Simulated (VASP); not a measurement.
# CaSi (P-6m2) in VASP: single point with PBE

Aim: the single point of CaSi with PBE.

Program: VASP 6.6.1. These are calculated values, not measurements. Logs are shortened: lines on timing, memory, paths and dates and some standing lists are left out, and cuts for length are marked.

## Step 1: The cell of the first run

The structure is hexagonal, space group P-6m2 (No. 187). Conventional cell: a = 3.568 Å, b = 3.568 Å, c = 4.564 Å, α = 90.00°, β = 90.00°, γ = 120.00°. Ca (site symmetry -6m2) has 6 Si at 3.07 Å and 6 Ca at 3.57 Å within 4.0 Å. Si (site symmetry -6m2) has 6 Ca at 3.07 Å and 6 Si at 3.57 Å within 4.0 Å.

The cell was generated, and may not be a known phase.

## Step 2: Single point, PBE

The input, INCAR:

```
PREC = Accurate
ENCUT = 500
EDIFF = 1E-6
ISMEAR = 0
SIGMA = 0.1
LREAL = False
LASPH = True
NELM = 120
ALGO = Normal
ISIF = 2
LWAVE = False
LCHARG = False
GGA = PE
NBANDS = 14
GGA_COMPAT = False
```

The input, KPOINTS:

```
regular mesh
0
Gamma
  6 6 4
```

The input, POSCAR:

```
CaSi
1.0
    3.5679738663      0.0000000026      0.0000000000
   -1.7839869354      3.0899560070      0.0000000000
    0.0000000000      0.0000000000      4.5638947265
Ca Si
1 1
Direct
    0.0000000000      0.0000000000      0.0000000000
    0.3333333333      0.6666666667      0.5000000000
```

Potentials or basis: VASP PAW PBE potentials, release 64 (Ca_sv, Si).

The run is started by

```console
$ cat potpaw_PBE.64/Ca_sv/POTCAR potpaw_PBE.64/Si/POTCAR > POTCAR
$ mpirun -np 1 vasp_std > vasp.out
```

OUTCAR:

```text
PREC = Accurate
   ENCUT = 500
   EDIFF = 1E-6
   ISMEAR = 0
   LREAL = False
   LASPH = True
   NELM = 120
   ISIF = 2
   GGA = PE

 ion  position               nearest neighbor table
   1  0.000  0.000  0.000-   2 3.07   2 3.07   2 3.07   2 3.07   2 3.07   2 3.07
   2  0.333  0.667  0.500-   1 3.07   1 3.07   1 3.07   1 3.07   1 3.07   1 3.07

  LATTYP: Found a hexagonal cell.
 ALAT       =     3.5679738663
 C/A-ratio  =     1.2791278461

  Lattice vectors:

 A1 = (   3.5679738663,   0.0000000026,   0.0000000000)
 A2 = (  -1.7839869354,   3.0899560070,   0.0000000000)
 A3 = (   0.0000000000,   0.0000000000,   4.5638947265)

Analysis of symmetry for initial positions (statically):
=====================================================================
 Subroutine PRICEL returns:
 Original cell was already a primitive cell.

 Routine SETGRP: Setting up the symmetry group for a
 hexagonal supercell.

 Subroutine GETGRP returns: Found 12 space group operations
 (whereof 12 operations were pure point group operations)
 out of a pool of 24 trial point group operations.

The static configuration has the point symmetry D_3h.

Analysis of symmetry for dynamics (positions and initial velocities):
=====================================================================
 Subroutine PRICEL returns:
 Original cell was already a primitive cell.

 Routine SETGRP: Setting up the symmetry group for a
 hexagonal supercell.

 Subroutine GETGRP returns: Found 12 space group operations
 (whereof 12 operations were pure point group operations)
 out of a pool of 24 trial point group operations.

The dynamic configuration has the point symmetry D_3h.

 Subroutine INISYM returns: Found 12 space group operations
 (whereof 12 operations are pure point group operations),
 and found     1 'primitive' translations

----------------------------------------------------------------------------------------

                                     Primitive cell

  volume of cell :      50.3164

  direct lattice vectors                    reciprocal lattice vectors
     3.567973866  0.000000003  0.000000000     0.280271111  0.161814602  0.000000000
    -1.783986935  3.089956007  0.000000000    -0.000000000  0.323629203  0.000000000
     0.000000000  0.000000000  4.563894727     0.000000000  0.000000000  0.219111101

  length of vectors
     3.567973866  3.567973866  4.563894727     0.323629203  0.323629203  0.219111101

  position of ions in fractional coordinates (direct lattice)
     0.000000000  0.000000000  0.000000000
[... 85 lines left out ...]
   NELECT =      14.0000    total number of electrons
   NUPDOWN=      -1.0000    fix difference up-down
   EMIN   =  10.00;   EMAX   =-10.00  energy-range for DOS
   EFERMI =   0.00;   METHOD = LEGACY
   ISMEAR =     0;   SIGMA  =   0.10  broadening in eV -4-tet -1-fermi 0-gaus
   EFERMI_NEDOS =   21; number of points for ismear=-14 and -15
   IALGO  =     38    algorithm
   IMIX   =      4    mixing-type and parameters
     AMIX     =   0.40;   BMIX     =  1.00
     AMIX_MAG =   1.60;   BMIX_MAG =  1.00
  volume/ion in A,a.u.               =      25.16       169.78
  Fermi-wavevector in a.u.,A,eV,Ry     =   1.068762  2.019667 15.541283  1.142252
  Thomas-Fermi vector in A             =   2.204420
   LORBIT       =      0    0 simple, 1 ext, 2 COOP (PROOUT), +10 PAW based schemes
   GGA     = PE    functional components
   LHFCALC =     F    Hartree Fock is set to
   AEXX    =    0.0000 exact exchange contribution
   IVDW    =     0    specifies the selected vdW correction
   LEPSILON=     F    determine dielectric tensor
   LRPA    =     F    only Hartree local field effects (RPA)
 non-spin polarized calculation
 Gauss-broadening in eV      SIGMA  =   0.10
  energy-cutoff  :      500.00
  volume of cell :       50.32
 maximum number of plane-waves:      1319
 NGX is ok and might be reduce to    28
   NGX = 13   NGY = 13   NGZ = 17

 number of electron      14.0000001 magnetization

 Free energy of the ion-electron system (eV)
  ---------------------------------------------------
  ext. energy  EPLUGINS =         0.00000000
  ---------------------------------------------------
  free energy    TOTEN  =        -7.30412547 eV

  energy without entropy =       -7.28916563  energy(sigma->0) =       -7.29664555

 E-fermi :   3.9735     XC(G=0):  -9.1853

 val. band max:        3.9353596123   @ k =   0.0000   0.0000   0.0000
 cond. band min:       3.9979122572   @ k =   0.3333   0.1667   0.2500
 fundamental gap:      0.0625526449
 Fermi energy:         3.9735199010

 k-point     1 :       0.0000    0.0000    0.0000
  band No.  band energies     occupation
      1     -36.6738      2.00000
      2     -17.6626      2.00000
      3     -17.6171      2.00000
      4     -17.6171      2.00000
      5      -4.4891      2.00000
      6       3.2953      2.00000
      7       3.9354      1.41057
      8       6.3606      0.00000
      9       6.3606      0.00000
     10       8.7451      0.00000
     11       8.7451      0.00000
     12       9.2997      0.00000
     13       9.2997      0.00000
     14      10.0844      0.00000
[... 326 lines left out ...]
      1     -36.6368      2.00000
      2     -17.8186      2.00000
      3     -17.8103      2.00000
      4     -17.6265      2.00000
      5      -1.6465      2.00000
      6       2.0442      2.00000
      7       2.8488      2.00000
      8       2.9298      2.00000
      9       5.5111      0.00000
     10       7.7277      0.00000
     11       9.1567      0.00000
     12       9.8567      0.00000
     13       9.8594      0.00000
     14       9.9038      0.00000

------------------------ aborting loop because EDIFF is reached ----------------------------------------

  FORCE on cell =-STRESS in cart. coord.  units (eV):
  Direction    XX          YY          ZZ          XY          YZ          ZX
  --------------------------------------------------------------------------------------
  -------------------------------------------------------------------------------------
  Total       -0.0707002     -0.0707002      0.1330471     -0.0000000      0.0000000      0.0000000
  in kB       -2.2512382     -2.2512382      4.2364915     -0.0000000      0.0000000      0.0000000
  external PRESSURE =      -0.0886617 kB  Pullay stress =       0.0000000 kB

 VOLUME and BASIS-vectors are now :
 -----------------------------------------------------------------------------
  energy-cutoff  :      500.00
  volume of cell :       50.32
      direct lattice vectors                 reciprocal lattice vectors
     3.567973866  0.000000003  0.000000000     0.280271111  0.161814602  0.000000000
    -1.783986935  3.089956007  0.000000000    -0.000000000  0.323629203  0.000000000
     0.000000000  0.000000000  4.563894727     0.000000000  0.000000000  0.219111101

 POSITION                                       TOTAL-FORCE (eV/Angst)
 -----------------------------------------------------------------------------------
      0.00000      0.00000      0.00000         0.000000     -0.000000      0.000000
     -0.00000      2.05997      2.28195        -0.000000      0.000000      0.000000
 -----------------------------------------------------------------------------------
    total drift:                               -0.000000      0.000000      0.000000

  FREE ENERGIE OF THE ION-ELECTRON SYSTEM (eV)
  ---------------------------------------------------
  free  energy   TOTEN  =        -7.3041254744 eV

  energy  without entropy=       -7.2891656280  energy(sigma->0) =       -7.29664555
```

OSZICAR:

```text
N       E                     dE             d eps       ncg     rms          rms(c)
DAV:   1     0.752513024886E+02    0.75251E+02   -0.62945E+03   588   0.883E+02
DAV:   2    -0.504843149562E+01   -0.80300E+02   -0.77830E+02   666   0.214E+02
DAV:   3    -0.731082888303E+01   -0.22624E+01   -0.22381E+01   942   0.336E+01
DAV:   4    -0.741257738328E+01   -0.10175E+00   -0.10170E+00   710   0.624E+00
DAV:   5    -0.741432623846E+01   -0.17489E-02   -0.17486E-02   912   0.754E-01    0.360E+00
DAV:   6    -0.733746830438E+01    0.76858E-01   -0.36329E-02   750   0.153E+00    0.217E+00
DAV:   7    -0.730394789845E+01    0.33520E-01   -0.74978E-02   762   0.205E+00    0.172E-01
DAV:   8    -0.730395609207E+01   -0.81936E-05   -0.64814E-03   792   0.541E-01    0.759E-02
DAV:   9    -0.730407797513E+01   -0.12188E-03   -0.42931E-04   772   0.161E-01    0.412E-02
DAV:  10    -0.730412433909E+01   -0.46364E-04   -0.83478E-05   744   0.581E-02    0.105E-02
DAV:  11    -0.730412454106E+01   -0.20197E-06   -0.13593E-05   876   0.184E-02    0.834E-03
DAV:  12    -0.730412547442E+01   -0.93336E-06   -0.16667E-06   634   0.118E-02
   1 F= -.73041255E+01 E0= -.72966456E+01  d E =-.149598E-01
```

stdout:

```text
POSCAR found type information on POSCAR CaSi
 POSCAR found :  2 types and       2 ions
 scaLAPACK will be used
 LDA part: xc-table for (Slater+PW92), standard interpolation
 POSCAR, INCAR and KPOINTS ok, starting setup
 FFT: planning ... GRIDC
 FFT: planning ... GRID_SOFT
 FFT: planning ... GRID
 WAVECAR not read
 entering main loop
```

Wall time 23 s (1 thread of Intel Xeon 8481C, shared host); peak memory 0.17 GiB.

Results:

* Free energy: -7.3041 eV
* Pressure: 0.0 GPa
* Band gap on the k mesh: zero (bands 7 and 8 overlap by 3.99 eV)

Stress tensor (GPa, compression positive):
```
-0.23  0.00  0.00
 0.00 -0.23  0.00
 0.00  0.00  0.42
```

Levels at points of the mesh, in eV from the Fermi level:
```tsv
k point	band 3	band 4	band 5	band 6	band 7	band 8	band 9	band 10	band 11	band 12
(0.00, 0.00, 0.00)	-21.59	-21.59	-8.46	-0.68	-0.04	2.39	2.39	4.77	4.77	5.33
(0.50, 0.00, 0.00)	-21.66	-21.59	-6.06	-3.09	-0.52	1.19	2.08	4.00	4.36	4.53
(0.00, 0.00, 0.50)	-21.59	-21.59	-7.73	-3.75	2.94	3.06	3.06	3.31	3.31	5.39
(0.50, 0.00, 0.50)	-21.66	-21.61	-5.98	-2.43	-1.35	0.97	1.21	3.90	4.80	5.78
```

The gap in the log of VASP goes by the Fermi energy; the results here count the filled bands.